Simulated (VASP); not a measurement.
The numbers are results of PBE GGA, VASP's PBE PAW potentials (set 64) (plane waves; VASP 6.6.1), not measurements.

VASP ran on this input.

INCAR:
```
SYSTEM=SrO
PREC=Accurate; ENCUT=400; LREAL=.FALSE.
LASPH=.TRUE.
EDIFF=1E-8; NELM=100; ALGO=Normal
LMAXMIX=4
ISMEAR=-1; SIGMA=0.01
GGA=PE
IBRION=8; NSW=1; ISIF=2
LWAVE=.FALSE.; LCHARG=.FALSE.
LEPSILON=.TRUE.
```

POSCAR:
```
SrO
1
    0.0000000000     2.5837850000     2.5837850000
    2.5837850000     0.0000000000     2.5837850000
    2.5837850000     2.5837850000     0.0000000000
Sr O
1 1
Direct
  0.4986770000   0.4986230000   0.5050850000
  0.0013230000   0.0013770000  -0.0050850000
```

File KPOINTS:
```
Automatic mesh
0
Gamma
8 8 8
0 0 0
```

POTCAR, in this order: Sr_sv O (PBE.64 set). Program: vasp_std.

What VASP printed:

### OUTCAR
```
 ion  position               nearest neighbor table
   1  0.499  0.499  0.505-   2 2.56   2 2.56   2 2.57   2 2.60   2 2.60   2 2.60
   2  0.001  0.001  0.995-   1 2.56   1 2.56   1 2.57   1 2.60   1 2.60   1 2.60
  LATTYP: Found a face centered cubic cell.
 ALAT       =     5.1675700000
 Subroutine PRICEL returns:
 Original cell was already a primitive cell.
 Subroutine GETGRP returns: Found  1 space group operations
The static configuration has the point symmetry C_1 .
The dynamic configuration has the point symmetry C_1 .
 Subroutine INISYM returns: Found  1 space group operations
 Subroutine IBZKPT returns following result:
 Found    260 irreducible k-points:

 Following reciprocal coordinates:
            Coordinates               Weight
  0.000000  0.000000  0.000000      1.000000
  0.125000  0.000000  0.000000      2.000000
  0.000000  0.125000  0.000000      2.000000
  0.000000  0.000000  0.125000      2.000000
  0.125000  0.125000  0.125000      2.000000
  0.250000  0.000000  0.000000      2.000000
  0.000000  0.250000  0.000000      2.000000
  0.000000  0.000000  0.250000      2.000000
  0.250000  0.250000  0.250000      2.000000
  0.375000  0.000000  0.000000      2.000000
  0.000000  0.375000  0.000000      2.000000
  0.000000  0.000000  0.375000      2.000000
  0.375000  0.375000  0.375000      2.000000
  0.500000  0.000000  0.000000      1.000000
  0.000000  0.500000  0.000000      1.000000
  0.000000  0.000000  0.500000      1.000000
  0.500000  0.500000  0.500000      1.000000
  0.125000  0.125000  0.000000      2.000000
  0.000000  0.125000  0.125000      2.000000
  0.125000  0.000000  0.125000      2.000000
  0.250000  0.125000  0.000000      2.000000
  0.000000  0.250000  0.125000      2.000000
  0.125000  0.000000  0.250000      2.000000
  0.125000  0.125000 -0.125000      2.000000
...
```

### OUTCAR
```


 HEAD OF MICROSCOPIC STATIC DIELECTRIC TENSOR (INDEPENDENT PARTICLE, excluding Hartree and local field effects)
 ------------------------------------------------------
           3.948062    -0.000787     0.000516
          -0.000761     3.948070     0.000527
           0.000594     0.000607     3.947923
 ------------------------------------------------------

 MACROSCOPIC STATIC DIELECTRIC TENSOR (including local field effects in DFT)
 ------------------------------------------------------
           3.804600    -0.000894     0.000593
          -0.000868     3.804606     0.000604
           0.000673     0.000687     3.804495
 ------------------------------------------------------

 PIEZOELECTRIC TENSOR (including local field effects)  for field in x, y, z        (e  Angst)
          XX          YY          ZZ          XY          YZ          ZX
  --------------------------------------------------------------------------------
  x    -0.04696     0.00311     0.00339     0.01799     0.00006    -0.01320
  y     0.00321    -0.04770     0.00339     0.01740    -0.01341     0.00005
  z    -0.00237    -0.00233     0.03350     0.00005     0.01697     0.01647

 PIEZOELECTRIC TENSOR (including local field effects)  for field in x, y, z        (C/m^2)
          XX          YY          ZZ          XY          YZ          ZX
  --------------------------------------------------------------------------------
  x    -0.02181     0.00144     0.00157     0.00836     0.00003    -0.00613
  y     0.00149    -0.02215     0.00157     0.00808    -0.00623     0.00003
  z    -0.00110    -0.00108     0.01556     0.00002     0.00788     0.00765

 BORN EFFECTIVE CHARGES (including local field effects) (in |e|, cummulative output)
 ---------------------------------------------------------------------------------
 ion    1
    1     2.44510    -0.00077     0.00062
    2    -0.00080     2.44509     0.00062
    3     0.00052     0.00051     2.44509
 ion    2
    1    -2.44510     0.00077    -0.00062
    2     0.00080    -2.44509    -0.00062
    3    -0.00052    -0.00051    -2.44509

   1 f  =    6.180117 THz    38.830820 2PiTHz  206.146513 cm-1    25.558899 meV

   2 f  =    6.168510 THz    38.757890 2PiTHz  205.759337 cm-1    25.510895 meV

   3 f  =    6.160327 THz    38.706478 2PiTHz  205.486401 cm-1    25.477055 meV

   4 f/i=    0.000084 THz     0.000527 2PiTHz    0.002795 cm-1     0.000347 meV

   5 f/i=    0.001232 THz     0.007741 2PiTHz    0.041097 cm-1     0.005095 meV

   6 f/i=    0.001587 THz     0.009970 2PiTHz    0.052928 cm-1     0.006562 meV

 MACROSCOPIC STATIC DIELECTRIC TENSOR IONIC CONTRIBUTION
 ------------------------------------------------------
          14.862089     0.018440    -0.003333
           0.018440    14.857914    -0.003930
          -0.003333    -0.003930    14.926220
 ------------------------------------------------------

 ELASTIC MODULI CONTR FROM IONIC RELAXATION (kBar)
 Direction    XX          YY          ZZ          XY          YZ          ZX
 --------------------------------------------------------------------------------
 XX         -14.5893      3.0350      2.1801      0.8990      0.1564     -0.6535
 YY           3.0350    -15.0040      2.2387      0.9014     -0.6730      0.1482
 ZZ           2.1801      2.2387     -7.8631     -0.2304     -0.6304     -0.6255
 XY           0.8990      0.9014     -0.2304     -0.1395      0.0500      0.0504
 YZ           0.1564     -0.6730     -0.6304      0.0500     -0.1054     -0.0670
 ZX          -0.6535      0.1482     -0.6255      0.0504     -0.0670     -0.1032
 --------------------------------------------------------------------------------

 PIEZOELECTRIC TENSOR IONIC CONTR  for field in x, y, z        (C/m^2)
          XX          YY          ZZ          XY          YZ          ZX
  --------------------------------------------------------------------------------
  x     0.43434    -0.04631    -0.04758    -0.03049    -0.00005     0.02204
  y    -0.04688     0.44058    -0.04844    -0.03012     0.02231     0.00012
  z     0.03280     0.03285    -0.31508    -0.00038    -0.02988    -0.02960
```
(Selected blocks of OUTCAR.)

At this cut-off the stress carries a Pulay error, which pulls relaxed volumes low. Tensors are in the Cartesian frame of the cell as typed.

The cell comes from a computed database's rock-salt SrO entry, with the atoms then displaced slightly off their ideal sites; how it stands against other phases isn't given here. Neither cell nor atoms were relaxed at this level. The displacement breaks inversion symmetry, so the piezoelectric tensor isn't zero, as it is in ideal rock salt, and the three optical modes are slightly split. The run is one of a series of settings (EDIFF = 1E-8, IBRION = 8, LEPSILON = .TRUE., NSW = 1 against the base run), some of them coarse on purpose.
